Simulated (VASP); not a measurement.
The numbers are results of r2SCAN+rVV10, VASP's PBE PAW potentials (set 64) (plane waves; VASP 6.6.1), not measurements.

VASP ran on this input.

### POSCAR
```
EuO
1
    0.0000000000     2.5700000000     2.5700000000
    2.5700000000     0.0000000000     2.5700000000
    2.5700000000     2.5700000000     0.0000000000
Eu O
1 1
Direct
  0.0000000000   0.0000000000   0.0000000000
  0.5000000000   0.5000000000   0.5000000000
```

INCAR:
```
! general
SYSTEM  =EuO
PREC    =Accurate
ENCUT   =520
LREAL   =F   ! projection in real space or not
LASPH   =T   ! aspherical one-centre terms

! electronic loop
EDIFF   =1E-6   ! SCF stop (eV)
NELM    =100
ALGO    =Normal
LMAXMIX =6
LMIXTAU =T

! smearing
ISMEAR  =0
SIGMA   =0.05   ! width (eV)

! functional
METAGGA =R2SCAN
LUSE_VDW=T
BPARAM  =11.95
CPARAM  =0.0093

! ions
IBRION  =2   ! conjugate gradients
NSW     =60   ! most ionic steps
ISIF    =3
EDIFFG  =-0.01

! output
LWAVE   =F
LCHARG  =F
```

**KPOINTS**
```
Automatic mesh
0
Gamma
8 8 8
0 0 0
```

POTCAR, in this order: Eu_2 O (PBE.64 set). Program: vasp_std.

Output of the run:

OSZICAR:
```
       N       E                     dE             d eps       ncg     rms          rms(c)
DAV:   1     0.743187132895E+02    0.74319E+02   -0.65888E+03   654   0.126E+03
DAV:   2    -0.338761371146E+02   -0.10819E+03   -0.10167E+03   966   0.346E+02
DAV:   3    -0.439610406514E+02   -0.10085E+02   -0.99604E+01   982   0.101E+02
DAV:   4    -0.441232057347E+02   -0.16217E+00   -0.16179E+00  1084   0.116E+01
DAV:   5    -0.441238099932E+02   -0.60426E-03   -0.60413E-03   938   0.626E-01    0.145E+01
DAV:   6    -0.395884995266E+02    0.45353E+01   -0.87103E+00   991   0.270E+01    0.126E+01
DAV:   7    -0.393662742763E+02    0.22223E+00   -0.38025E-01   790   0.706E+00    0.777E+00
DAV:   8    -0.406030161499E+02   -0.12367E+01   -0.48401E-01   901   0.911E+00    0.889E-01
DAV:   9    -0.396601396674E+02    0.94288E+00   -0.23995E-01   793   0.711E+00    0.431E-01
DAV:  10    -0.396956360569E+02   -0.35496E-01   -0.37119E-02   976   0.250E+00    0.281E-01
DAV:  11    -0.396151651238E+02    0.80471E-01   -0.36914E-02   910   0.258E+00    0.473E-01
DAV:  12    -0.396670228081E+02   -0.51858E-01   -0.15055E-02   665   0.172E+00    0.168E-01
DAV:  13    -0.396670663256E+02   -0.43517E-04   -0.51591E-04  1001   0.283E-01    0.152E-01
DAV:  14    -0.396669377797E+02    0.12855E-03   -0.80613E-05   763   0.122E-01    0.137E-01
DAV:  15    -0.396670125075E+02   -0.74728E-04   -0.99223E-04  1025   0.281E-01    0.954E-02
DAV:  16    -0.396673819691E+02   -0.36946E-03   -0.13532E-03  1013   0.355E-01    0.249E-01
DAV:  17    -0.396679585186E+02   -0.57655E-03   -0.42598E-04   939   0.207E-01    0.321E-01
DAV:  18    -0.396674879988E+02    0.47052E-03   -0.34831E-04  1010   0.163E-01    0.245E-01
DAV:  19    -0.396670693815E+02    0.41862E-03   -0.77981E-04  1016   0.254E-01    0.107E-01
DAV:  20    -0.396670012616E+02    0.68120E-04   -0.14942E-04  1024   0.110E-01    0.575E-02
DAV:  21    -0.396669838700E+02    0.17392E-04   -0.19446E-05   979   0.397E-02    0.402E-02
DAV:  22    -0.396669799477E+02    0.39223E-05   -0.64534E-06   920   0.240E-02    0.277E-02
DAV:  23    -0.396669667936E+02    0.13154E-04   -0.17687E-05   998   0.363E-02    0.103E-02
DAV:  24    -0.396669685583E+02   -0.17647E-05   -0.10323E-06   481   0.124E-02    0.734E-03
DAV:  25    -0.396669676412E+02    0.91704E-06   -0.32361E-07   355   0.765E-03
   1 F= -.39666968E+02 E0= -.39666968E+02  d E =-.396670E+02
       N       E                     dE             d eps       ncg     rms          rms(c)
DAV:   1    -0.429435483657E+02   -0.32766E+01   -0.61218E+01   846   0.883E+01    0.202E+01
DAV:   2    -0.402358070100E+02    0.27077E+01   -0.14430E+01   789   0.310E+01    0.331E+00
DAV:   3    -0.399280125561E+02    0.30779E+00   -0.10786E+00   924   0.129E+01    0.276E+00
DAV:   4    -0.397811314614E+02    0.14688E+00   -0.38115E-01   973   0.102E+01    0.221E+00
DAV:   5    -0.397990113576E+02   -0.17880E-01   -0.21199E-01   897   0.573E+00    0.532E-01
DAV:   6    -0.397498211671E+02    0.49190E-01   -0.68382E-02   883   0.381E+00    0.413E-01
DAV:   7    -0.397965724524E+02   -0.46751E-01   -0.12881E-02   967   0.146E+00    0.989E-02
DAV:   8    -0.397965659363E+02    0.65161E-05   -0.20229E-04   739   0.165E-01    0.728E-02
DAV:   9    -0.397966035272E+02   -0.37591E-04   -0.96507E-05   961   0.163E-01    0.314E-02
DAV:  10    -0.397967730088E+02   -0.16948E-03   -0.17915E-04   677   0.201E-01    0.771E-03
DAV:  11    -0.397967949787E+02   -0.21970E-04   -0.66382E-06   790   0.334E-02    0.724E-03
DAV:  12    -0.397967946131E+02    0.36553E-06   -0.15457E-07   400   0.462E-03
   2 F= -.39796795E+02 E0= -.39796795E+02  d E =-.129827E+00
       N       E                     dE             d eps       ncg     rms          rms(c)
DAV:   1    -0.401785841317E+02   -0.38179E+00   -0.65554E+00   862   0.278E+01    0.671E+00
DAV:   2    -0.398935092918E+02    0.28507E+00   -0.15688E+00   852   0.102E+01    0.128E+00
DAV:   3    -0.398675808187E+02    0.25928E-01   -0.11662E-01   972   0.413E+00    0.127E+00
DAV:   4    -0.398507280800E+02    0.16853E-01   -0.29270E-02   977   0.306E+00    0.566E-01
DAV:   5    -0.398391833842E+02    0.11545E-01   -0.14773E-02   932   0.169E+00    0.212E-01
DAV:   6    -0.398526271963E+02   -0.13444E-01   -0.88780E-03   905   0.137E+00    0.102E-01
DAV:   7    -0.398547373300E+02   -0.21101E-02   -0.12609E-03   917   0.500E-01    0.209E-02
DAV:   8    -0.398548014384E+02   -0.64108E-04   -0.71783E-05   731   0.115E-01    0.498E-03
DAV:   9    -0.398547716194E+02    0.29819E-04   -0.16881E-05   668   0.583E-02    0.763E-03
DAV:  10    -0.398547955202E+02   -0.23901E-04   -0.47850E-06   974   0.254E-02    0.143E-03
DAV:  11    -0.398547939889E+02    0.15313E-05   -0.42435E-07   374   0.105E-02    0.822E-04
DAV:  12    -0.398547951389E+02   -0.11500E-05   -0.66144E-08   319   0.604E-03    0.737E-04
DAV:  13    -0.398547960376E+02   -0.89870E-06   -0.51866E-08   319   0.425E-03
   3 F= -.39854796E+02 E0= -.39854796E+02  d E =-.187828E+00
       N       E                     dE             d eps       ncg     rms          rms(c)
DAV:   1    -0.398553284695E+02   -0.53333E-03   -0.10713E-02   862   0.115E+00    0.265E-01
DAV:   2    -0.398547968381E+02    0.53163E-03   -0.25915E-03   855   0.415E-01    0.476E-02
DAV:   3    -0.398547542603E+02    0.42578E-04   -0.19618E-04   967   0.169E-01    0.439E-02
DAV:   4    -0.398546849033E+02    0.69357E-04   -0.54592E-05   971   0.130E-01    0.244E-02
DAV:   5    -0.398547107100E+02   -0.25807E-04   -0.29014E-05   901   0.715E-02    0.809E-03
DAV:   6    -0.398546874767E+02    0.23233E-04   -0.15243E-05   905   0.559E-02    0.518E-03
DAV:   7    -0.398547083399E+02   -0.20863E-04   -0.22034E-06   783   0.206E-02    0.123E-03
DAV:   8    -0.398547074536E+02    0.88626E-06   -0.20109E-07   328   0.564E-03
   4 F= -.39854707E+02 E0= -.39854707E+02  d E =-.187740E+00
       N       E                     dE             d eps       ncg     rms          rms(c)
DAV:   1    -0.398550462462E+02   -0.33791E-03   -0.63308E-03   862   0.879E-01    0.203E-01
DAV:   2    -0.398548167073E+02    0.22954E-03   -0.15315E-03   844   0.319E-01    0.368E-02
DAV:   3    -0.398547857148E+02    0.30992E-04   -0.11645E-04   967   0.131E-01    0.337E-02
DAV:   4    -0.398547990190E+02   -0.13304E-04   -0.32496E-05   974   0.100E-01    0.186E-02
DAV:   5    -0.398547667056E+02    0.32313E-04   -0.16968E-05   893   0.547E-02    0.627E-03
DAV:   6    -0.398547959079E+02   -0.29202E-04   -0.91516E-06   908   0.429E-02    0.408E-03
DAV:   7    -0.398547901720E+02    0.57359E-05   -0.12641E-06   472   0.162E-02    0.155E-03
DAV:   8    -0.398547900280E+02    0.14398E-06   -0.10666E-07   319   0.720E-03
   5 F= -.39854790E+02 E0= -.39854790E+02  d E =-.825744E-04
```

OUTCAR:
```
------------------------ aborting loop because EDIFF is reached ----------------------------------------
  FORCE on cell =-STRESS in cart. coord.  units (eV):
  Direction    XX          YY          ZZ          XY          YZ          ZX
  --------------------------------------------------------------------------------------
  Total       -0.0194210     -0.0194210     -0.0194210      0.0000000      0.0000000     -0.0000000
  in kB       -1.0463750     -1.0463750     -1.0463750      0.0000000      0.0000000     -0.0000000
  external PRESSURE =      -1.0463750 kB  Pullay stress =       0.0000000 kB
  volume of cell :       29.74
      direct lattice vectors                 reciprocal lattice vectors
    -0.000000000  2.458979347  2.458979347    -0.203336397  0.203336397  0.203336397
     2.458979347 -0.000000000  2.458979347     0.203336397 -0.203336397  0.203336397
     2.458979347  2.458979347 -0.000000000     0.203336397  0.203336397 -0.203336397
 POSITION                                       TOTAL-FORCE (eV/Angst)
 -----------------------------------------------------------------------------------
      0.00000      0.00000      0.00000         0.000000     -0.000000      0.000000
      2.45898      2.45898      2.45898        -0.000000      0.000000     -0.000000
 -----------------------------------------------------------------------------------
    total drift:                                0.000000      0.000000      0.000000
  FREE ENERGIE OF THE ION-ELECTRON SYSTEM (eV)
  ---------------------------------------------------
  free  energy   TOTEN  =       -39.8547900280 eV

  energy  without entropy=      -39.8547900280  energy(sigma->0) =      -39.85479003

 reached required accuracy - stopping structural energy minimisation
```
(Selected blocks of OUTCAR.)

### CONTCAR
```
EuO
   1.00000000000000
    -0.0000000000000000    2.4589793466169199    2.4589793466169199
     2.4589793466169199   -0.0000000000000000    2.4589793466169199
     2.4589793466169199    2.4589793466169199   -0.0000000000000000
  Eu              O
     1     1
Direct
     0.0000000000000000    0.0000000000000000    0.0000000000000000
     0.5000000000000000    0.5000000000000000    0.5000000000000000
```

The 4f electrons are frozen in the core of the lanthanide potential, so 4f levels, which can set the real gap, and their magnetism are missing. Energy and stress use the plane-wave basis of the starting cell.

The compound is EuO in the rock salt structure. This run relaxes it. Symmetry was kept, so distortions that lower it aren't found.
